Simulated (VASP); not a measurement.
**Al31AgP32 (a cell with a defect): single point with PBEsol**

The system is Al31AgP32 (a cell with a defect).

```
Al Ag P
1.0
    10.94000    0.00000    0.00000
     0.00000   10.94000    0.00000
     0.00000    0.00000   10.94000
Al Ag P
31 1 32
Cartesian
  0.0045 10.9395 0.0009
  0.0038 10.9376 5.4843
  0.0041 5.4818 0.0000
  10.9379 5.4642 5.4672
  5.4891 10.9373 0.0011
  5.4660 10.9358 5.4671
  5.4669 5.4647 10.9380
  2.7404 2.7309 10.9358
  2.7163 2.7165 5.4568
  2.7458 8.1948 10.9375
  2.7423 8.1965 5.4848
  8.1978 2.7365 10.9355
  8.2040 2.7437 5.4737
  8.2118 8.2089 0.0048
  8.2125 8.2021 5.5104
  2.7401 10.9320 2.7366
  2.7450 10.9321 8.1966
  2.7164 5.4514 2.7187
  2.7393 5.4816 8.2029
  8.1983 10.9276 2.7438
  8.2098 0.0013 8.2097
  8.2082 5.4706 2.7430
  8.2155 5.5080 8.2094
  10.9350 2.7264 2.7300
  0.0006 2.7380 8.1994
  0.0001 8.1943 2.7414
  0.0004 8.2126 8.2130
  5.4677 2.7171 2.7204
  5.4835 2.7530 8.1913
  5.4848 8.1838 2.7534
  5.5109 8.2029 8.2087
  5.4974 5.4835 5.4916
  1.3749 1.3629 1.3664
  1.3658 1.3587 6.8429
  1.3661 6.8398 1.3630
  1.3587 6.8384 6.8428
  6.8453 1.3567 1.3639
  6.8393 1.3648 6.8346
  6.8420 6.8320 1.3657
  6.8821 6.8740 6.8805
  4.1021 4.0935 1.3625
  4.0360 4.0581 6.8422
  4.1070 9.5660 1.3698
  4.1177 9.5626 6.8422
  9.5786 4.0971 1.3597
  9.5705 4.1102 6.8427
  9.5796 9.5731 1.3758
  9.5864 9.5872 6.8451
  4.1012 1.3616 4.0987
  4.1065 1.3643 9.5696
  4.0396 6.8363 4.0587
  4.1152 6.8388 9.5678
  9.5751 1.3573 4.1007
  9.5774 1.3721 9.5752
  9.5700 6.8383 4.1128
  9.5901 6.8454 9.5905
  1.3559 4.0922 4.0959
  1.3674 4.0980 9.5781
  1.3684 9.5716 4.1012
  1.3790 9.5737 9.5778
  6.8523 4.0497 4.0460
  6.8442 4.1153 9.5663
  6.8412 9.5596 4.1195
  6.8461 9.5832 9.5867
```

| Property | Result |
| --- | --- |
| Program | VASP 6.6.1 |
| Task | single point |
| Functional | PBEsol |
| Potentials or basis | VASP PAW PBE potentials, release 64 (Al, Ag, P) |
| Cutoff | 400 eV |
| k mesh | 1 × 1 × 1, shifted |
| Occupations | fermi-dirac, width 0.05 eV |
| Spin | no spin polarisation |
| Dipole correction | no |
| Further INCAR settings | LREAL = Auto; ALGO = Normal; EDIFF = 1e-06; NBANDS = 170; ISYM = 0 |

```yaml
Pressure: 0.2 GPa
Largest_force: 0.213 eV/Å
Band_gap_on_the_k_mesh: zero (filled and empty bands touch)
```

Forces on the atoms (eV/Å):
```
Al   0.002  0.004  0.010
Al   0.028  0.027 -0.168
Al   0.033 -0.159  0.039
Al   0.031  0.016  0.021
Al  -0.209  0.025  0.029
Al   0.031  0.022  0.020
Al   0.029  0.012  0.030
Al  -0.004 -0.012 -0.019
Al   0.030  0.034 -0.040
Al   0.020  0.048  0.026
Al  -0.012 -0.021 -0.094
Al   0.038  0.038  0.010
Al  -0.029 -0.014 -0.075
Al  -0.019 -0.017  0.050
Al   0.041  0.054 -0.189
Al  -0.002 -0.013 -0.020
Al   0.031  0.023  0.054
Al   0.038 -0.040  0.031
Al  -0.010 -0.101 -0.018
Al   0.031  0.015  0.026
Al  -0.023  0.057 -0.015
Al  -0.035 -0.069 -0.023
Al   0.040 -0.195  0.051
Al  -0.005 -0.010 -0.002
Al   0.011  0.030  0.036
Al   0.015  0.045  0.028
Al   0.052 -0.008 -0.007
Al  -0.063  0.024  0.020
Al  -0.138 -0.013 -0.029
Al  -0.134 -0.009 -0.006
Al  -0.191  0.049  0.045
Ag  -0.121 -0.093 -0.110
P   -0.017  0.000  0.010
P   -0.035 -0.027  0.037
P   -0.031  0.030 -0.035
P   -0.010 -0.001 -0.018
P    0.048 -0.022 -0.024
P    0.006 -0.008  0.003
P    0.009 -0.006 -0.013
P    0.037  0.023  0.025
P    0.004  0.013 -0.012
P    0.120  0.026  0.161
P    0.073 -0.002 -0.017
P    0.014 -0.027  0.012
P   -0.016  0.040 -0.013
P   -0.028  0.017  0.007
P   -0.010 -0.010 -0.021
P   -0.020 -0.038  0.090
P    0.005 -0.022  0.000
P    0.072 -0.012 -0.009
P    0.106  0.138  0.039
P    0.024  0.013 -0.030
P    0.000 -0.003  0.047
P   -0.008 -0.023 -0.008
P   -0.024  0.012  0.023
P   -0.036  0.084 -0.035
P   -0.018  0.002  0.005
P   -0.018  0.051 -0.027
P   -0.025 -0.013  0.066
P   -0.021 -0.009 -0.019
P    0.147  0.060  0.089
P    0.016  0.011 -0.020
P    0.020 -0.017  0.009
P    0.107 -0.031 -0.034
```

Stress tensor (GPa, compression positive):
```
0.26 0.14 0.12
0.14 0.20 0.19
0.12 0.19 0.22
```

Levels at points of the mesh, in eV from the Fermi level:
| k point | band 129 | band 130 | band 131 | band 132 | band 133 | band 134 | band 135 | band 136 |
| --- | --- | --- | --- | --- | --- | --- | --- | --- |
| (0.25, 0.25, 0.25) | -0.55 | -0.55 | -0.43 | 0.01 | 0.03 | 1.71 | 1.71 | 1.73 |

Wall time 17 min on 1 thread of AMD EPYC 7R13 Processor (Zen 3), on a shared host, peak memory 0.93 GiB.

Caveat: the PAW data sets were made with another functional, which shifts forces and pressure a little.
